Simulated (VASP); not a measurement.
# Cu in VASP: a series of runs

Runs on Cu. Level: PBE. Tasks: single point.

All numbers are computed with VASP 6.6.1; they aren't measurements. Logs are shortened: lines on timing, memory, paths and dates and some standing lists are left out, and cuts for length are marked.

## Step 1: The structure

The cell holds a slab with vacuum, 1 atom: a = 2.567 Å, b = 2.567 Å, c = 16.000 Å, α = 90.00°, β = 90.00°, γ = 90.00°.

The slab is cut from a database's or a generator's crystal, which needn't be the stable form of the element.

## Step 2: Single point, PBE

INCAR

```
SYSTEM = Cu
ALGO = Normal
DIPOL = 0.5 0.5 0.500
EDIFF = 1E-6
ENCUT = 520
GGA = PE
IDIPOL = 3
ISIF = 2
ISMEAR = -1
LASPH = .TRUE.
LCHARG = .FALSE.
LDIPOL = .TRUE.
LREAL = .FALSE.
LWAVE = .FALSE.
NBANDS = 12
NELM = 100
PREC = Accurate
SIGMA = 0.1
```

KPOINTS

```
k-points
0
G
  14 14 1
  0 0 0
```

POSCAR

```
Cu
1.0
    2.5665139637      0.0000000000      0.0000000000
    0.0000000000      2.5665139637      0.0000000000
    0.0000000000      0.0000000000     16.0000000000
Cu
1
Direct
    0.0000000000      0.0000000000      0.5000000000
```

Potentials or basis: VASP PAW PBE potentials, release 64 (Cu).

Command:

```
$ cat potpaw_PBE.64/Cu/POTCAR > POTCAR
$ mpirun -np 1 vasp_std > vasp.out
```

OUTCAR:

```text
SYSTEM = Cu
   EDIFF = 1E-6
   ENCUT = 520
   GGA = PE
   ISIF = 2
   ISMEAR = -1
   LASPH = .TRUE.
   LREAL = .FALSE.
   NELM = 100
   PREC = Accurate

 ion  position               nearest neighbor table
   1  0.000  0.000  0.500-

  LATTYP: Found a simple tetragonal cell.
 ALAT       =     2.5665139637
 C/A-ratio  =     6.2341371316

  Lattice vectors:

 A1 = (   2.5665139637,   0.0000000000,   0.0000000000)
 A2 = (   0.0000000000,   2.5665139637,   0.0000000000)
 A3 = (   0.0000000000,   0.0000000000,  16.0000000000)

Analysis of symmetry for initial positions (statically):
=====================================================================
 Subroutine PRICEL returns:
 Original cell was already a primitive cell.

 Routine SETGRP: Setting up the symmetry group for a
 simple tetragonal supercell.

 Subroutine GETGRP returns: Found 16 space group operations
 (whereof 16 operations were pure point group operations)
 out of a pool of 16 trial point group operations.

The static configuration has the point symmetry D_4h.

Analysis of symmetry for dynamics (positions and initial velocities):
=====================================================================
 Subroutine PRICEL returns:
 Original cell was already a primitive cell.

 Routine SETGRP: Setting up the symmetry group for a
 simple tetragonal supercell.

 Subroutine GETGRP returns: Found 16 space group operations
 (whereof 16 operations were pure point group operations)
 out of a pool of 16 trial point group operations.

The dynamic configuration has the point symmetry D_4h.

 Subroutine INISYM returns: Found 16 space group operations
 (whereof 16 operations are pure point group operations),
 and found     1 'primitive' translations

----------------------------------------------------------------------------------------

                                     Primitive cell

  volume of cell :     105.3919

  direct lattice vectors                    reciprocal lattice vectors
     2.566513964  0.000000000  0.000000000     0.389633571  0.000000000  0.000000000
     0.000000000  2.566513964  0.000000000     0.000000000  0.389633571  0.000000000
     0.000000000  0.000000000 16.000000000     0.000000000  0.000000000  0.062500000

  length of vectors
     2.566513964  2.566513964 16.000000000     0.389633571  0.389633571  0.062500000

  position of ions in fractional coordinates (direct lattice)
     0.000000000  0.000000000  0.500000000

  ion indices of the primitive-cell ions
   primitive index   ion index
[... 89 lines left out ...]
   EFERMI_NEDOS =   21; number of points for ismear=-14 and -15
   IALGO  =     38    algorithm
   IMIX   =      4    mixing-type and parameters
     AMIX     =   0.40;   BMIX     =  1.00
     AMIX_MAG =   1.60;   BMIX_MAG =  1.00
  volume/ion in A,a.u.               =     105.39       711.22
  Fermi-wavevector in a.u.,A,eV,Ry     =   0.770791  1.456584  8.083477  0.594119
  Thomas-Fermi vector in A             =   1.872071
   LORBIT       =      0    0 simple, 1 ext, 2 COOP (PROOUT), +10 PAW based schemes
   GGA     = PE    functional components
   LHFCALC =     F    Hartree Fock is set to
   AEXX    =    0.0000 exact exchange contribution
   IVDW    =     0    specifies the selected vdW correction
   LEPSILON=     F    determine dielectric tensor
   LRPA    =     F    only Hartree local field effects (RPA)
 non-spin polarized calculation
  energy-cutoff  :      520.00
  volume of cell :      105.39
 maximum number of plane-waves:      2856
 NGX is ok and might be reduce to    20
   NGX =  9   NGY =  9   NGZ = 59

 dipolmoment           0.000000      0.000000     -0.000000 electrons x Angstroem

 number of electron      10.9999995 magnetization

 dipolmoment           0.000000      0.000000      0.000000 electrons x Angstroem

 Free energy of the ion-electron system (eV)
  ---------------------------------------------------
  ext. energy  EPLUGINS =         0.00000000
  ---------------------------------------------------
  free energy    TOTEN  =        -2.55270599 eV

  energy without entropy =       -2.54334204  energy(sigma->0) =       -2.54802401

 E-fermi :  -3.5257     XC(G=0):  -2.5684

 val. band max:       -3.7207597314   @ k =   0.3571   0.1429   0.0000
 cond. band min:      -3.5090216145   @ k =   0.2857   0.2857   0.0000
 fundamental gap:      0.2117381169
 Fermi energy:        -3.5257056296

 k-point     1 :       0.0000    0.0000    0.0000
  band No.  band energies     occupation
      1      -8.1191      2.00000
      2      -6.0185      2.00000
      3      -5.0230      2.00000
      4      -4.3820      1.99962
      5      -4.3820      1.99962
      6      -4.2256      1.99818
      7      -2.1539      0.00000
      8       1.0379      0.00000
      9       1.8952      0.00000
     10       2.1081      0.00000
     11       4.4014      0.00000
     12       4.8571      0.00000
[... 331 lines left out ...]
 k-point    24 :       0.3571    0.2143    0.0000
  band No.  band energies     occupation
      1      -5.5548      2.00000
      2      -5.1840      2.00000
      3      -5.1422      2.00000
      4      -4.6800      1.99998
      5      -4.6011      1.99996
      6      -3.2167      0.08704
      7       2.2832      0.00000
      8       3.6389      0.00000
      9       4.9368      0.00000
     10       5.8992      0.00000
     11       6.0045      0.00000
     12       8.3006      0.00000

 [... further k-points ...]

------------------------ aborting loop because EDIFF is reached ----------------------------------------

 vacuum level on the upper side and lower side of the slab       (xc-potential included)        -0.221        -0.221

  FORCE on cell =-STRESS in cart. coord.  units (eV):
  Direction    XX          YY          ZZ          XY          YZ          ZX
  --------------------------------------------------------------------------------------
  -------------------------------------------------------------------------------------
  Total       -1.6812025     -1.6812025     -0.0021949      0.0000000      0.0000000      0.0000000
  in kB      -25.5577939    -25.5577939     -0.0333678      0.0000000      0.0000000      0.0000000
  external PRESSURE =     -17.0496519 kB  Pullay stress =       0.0000000 kB

 VOLUME and BASIS-vectors are now :
 -----------------------------------------------------------------------------
  energy-cutoff  :      520.00
  volume of cell :      105.39
      direct lattice vectors                 reciprocal lattice vectors
     2.566513964  0.000000000  0.000000000     0.389633571  0.000000000  0.000000000
     0.000000000  2.566513964  0.000000000     0.000000000  0.389633571  0.000000000
     0.000000000  0.000000000 16.000000000     0.000000000  0.000000000  0.062500000

 POSITION                                       TOTAL-FORCE (eV/Angst)
 -----------------------------------------------------------------------------------
      0.00000      0.00000      8.00000         0.000000      0.000000      0.000000
 -----------------------------------------------------------------------------------
    total drift:                               -0.000000      0.000000      0.000000

  FREE ENERGIE OF THE ION-ELECTRON SYSTEM (eV)
  ---------------------------------------------------
  free  energy   TOTEN  =        -2.5527059938 eV

  energy  without entropy=       -2.5433420353  energy(sigma->0) =       -2.54802401

 vacuum level on the upper side and lower side of the slab         1.292         1.292
```

OSZICAR:

```text
N       E                     dE             d eps       ncg     rms          rms(c)
DAV:   1     0.605707062044E+02    0.60571E+02   -0.37798E+03   864   0.708E+02
DAV:   2    -0.150699494104E+01   -0.62078E+02   -0.55192E+02   904   0.158E+02
DAV:   3    -0.286805254719E+01   -0.13611E+01   -0.13532E+01  1120   0.304E+01
DAV:   4    -0.288441365674E+01   -0.16361E-01   -0.16358E-01   964   0.409E+00
DAV:   5    -0.288486821327E+01   -0.45456E-03   -0.45455E-03  1060   0.643E-01    0.539E+00
DAV:   6    -0.294595196351E+01   -0.61084E-01   -0.10188E+01  1032   0.533E+01    0.411E+00
DAV:   7    -0.256002624444E+01    0.38593E+00   -0.19991E+00   952   0.249E+01    0.461E-01
DAV:   8    -0.256072905227E+01   -0.70281E-03   -0.16125E-01  1148   0.616E+00    0.721E-01
DAV:   9    -0.255329185100E+01    0.74372E-02   -0.77875E-02  1028   0.459E+00    0.159E-01
DAV:  10    -0.255256559257E+01    0.72626E-03   -0.22606E-03  1040   0.661E-01    0.439E-02
DAV:  11    -0.255245380469E+01    0.11179E-03   -0.41427E-04   964   0.225E-01    0.190E-02
DAV:  12    -0.255252859124E+01   -0.74787E-04   -0.41693E-05   904   0.732E-02    0.916E-03
DAV:  13    -0.255260067685E+01   -0.72086E-04   -0.21493E-05   908   0.497E-02    0.387E-03
DAV:  14    -0.255262513206E+01   -0.24455E-04   -0.11550E-05   892   0.313E-02    0.427E-03
DAV:  15    -0.255265814749E+01   -0.33015E-04   -0.15876E-06   956   0.118E-02    0.230E-03
DAV:  16    -0.255269314983E+01   -0.35002E-04   -0.62050E-06   920   0.275E-02    0.357E-03
DAV:  17    -0.255270512241E+01   -0.11973E-04   -0.24948E-06   924   0.226E-02    0.815E-04
DAV:  18    -0.255270599384E+01   -0.87143E-06   -0.34034E-08   956   0.229E-03
   1 F= -.25527060E+01 E0= -.25480240E+01  d E =-.936396E-02
```

stdout:

```text
POSCAR found type information on POSCAR Cu
 POSCAR found :  1 types and       1 ions
 scaLAPACK will be used
 LDA part: xc-table for (Slater+PW92), standard interpolation
 POSCAR, INCAR and KPOINTS ok, starting setup
 FFT: planning ... GRIDC
 FFT: planning ... GRID_SOFT
 FFT: planning ... GRID
 WAVECAR not read
 entering main loop
```

Run time: 24 s. Hardware: 1 thread of AMD EPYC 9R45 (Zen 5), shared host; peak memory 0.19 GiB.

What came out:

| Quantity | Value |
| --- | --- |
| Free energy | -2.5527 eV |
| Band gap on the k mesh | none (metal or under the smearing width) |

## Step 3: Single point, PBE

INCAR

```
  PREC = Accurate
  ENCUT = 520
  EDIFF = 1E-6
  ISMEAR = -1
  SIGMA = 0.1
  LREAL = False
  LASPH = True
  NELM = 80
  ALGO = Normal
  ISIF = 2
  LWAVE = False
  LCHARG = False
  LDIPOL = True
  IDIPOL = 3
  DIPOL = 0.5 0.5 0.500
  GGA = PE
  NBANDS = 12
```

KPOINTS

```
regular mesh
0
Gamma
  14 14 1
```

POSCAR is that of step 2.

Potentials or basis: VASP PAW PBE potentials, release 64 (Cu).

Command:

```
$ cat potpaw_PBE.64/Cu/POTCAR > POTCAR
$ mpirun -np 1 vasp_std > vasp.out
```

OUTCAR:

```text
PREC = Accurate
   ENCUT = 520
   EDIFF = 1E-6
   ISMEAR = -1
   LREAL = False
   LASPH = True
   NELM = 80
   ISIF = 2
   GGA = PE

 ion  position               nearest neighbor table
   1  0.000  0.000  0.500-

  LATTYP: Found a simple tetragonal cell.
 ALAT       =     2.5665139637
 C/A-ratio  =     6.2341371316

  Lattice vectors:

 A1 = (   2.5665139637,   0.0000000000,   0.0000000000)
 A2 = (   0.0000000000,   2.5665139637,   0.0000000000)
 A3 = (   0.0000000000,   0.0000000000,  16.0000000000)

[... 549 lines left out ...]

  FORCE on cell =-STRESS in cart. coord.  units (eV):
  Direction    XX          YY          ZZ          XY          YZ          ZX
  --------------------------------------------------------------------------------------
  -------------------------------------------------------------------------------------
  Total       -1.6812025     -1.6812025     -0.0021949      0.0000000      0.0000000      0.0000000
  in kB      -25.5577939    -25.5577939     -0.0333678      0.0000000      0.0000000      0.0000000
  external PRESSURE =     -17.0496519 kB  Pullay stress =       0.0000000 kB

 VOLUME and BASIS-vectors are now :
 -----------------------------------------------------------------------------
  energy-cutoff  :      520.00
  volume of cell :      105.39
      direct lattice vectors                 reciprocal lattice vectors
     2.566513964  0.000000000  0.000000000     0.389633571  0.000000000  0.000000000
     0.000000000  2.566513964  0.000000000     0.000000000  0.389633571  0.000000000
     0.000000000  0.000000000 16.000000000     0.000000000  0.000000000  0.062500000

 POSITION                                       TOTAL-FORCE (eV/Angst)
 -----------------------------------------------------------------------------------
      0.00000      0.00000      8.00000         0.000000      0.000000      0.000000
 -----------------------------------------------------------------------------------
    total drift:                               -0.000000      0.000000      0.000000

  FREE ENERGIE OF THE ION-ELECTRON SYSTEM (eV)
  ---------------------------------------------------
  free  energy   TOTEN  =        -2.5527059938 eV

  energy  without entropy=       -2.5433420353  energy(sigma->0) =       -2.54802401

 vacuum level on the upper side and lower side of the slab         1.292         1.292
```

stdout:

```text
POSCAR found type information on POSCAR Cu
 POSCAR found :  1 types and       1 ions
 scaLAPACK will be used
 LDA part: xc-table for (Slater+PW92), standard interpolation
 POSCAR, INCAR and KPOINTS ok, starting setup
 FFT: planning ... GRIDC
 FFT: planning ... GRID_SOFT
 FFT: planning ... GRID
 WAVECAR not read
 entering main loop
```

Wall time 25 s (1 thread of AMD EPYC 9R45 (Zen 5), shared host); peak memory 0.19 GiB.

Results:

* Free energy: -2.5527 eV
* Band gap on the k mesh: none (metal or under the smearing width)

Levels at points of the mesh, in eV from the Fermi level:
```csv
k point,band 2,band 3,band 4,band 5,band 6,band 7,band 8,band 9
"(0.00, 0.00, 0.00)",-2.49,-1.50,-0.86,-0.86,-0.70,1.37,4.56,5.42
"(0.50, 0.00, 0.00)",-1.91,-1.24,-1.05,-0.78,1.41,3.04,6.55,8.71
"(0.50, 0.50, 0.00)",-1.60,-1.60,-0.89,-0.30,6.24,6.24,9.35,10.78
```
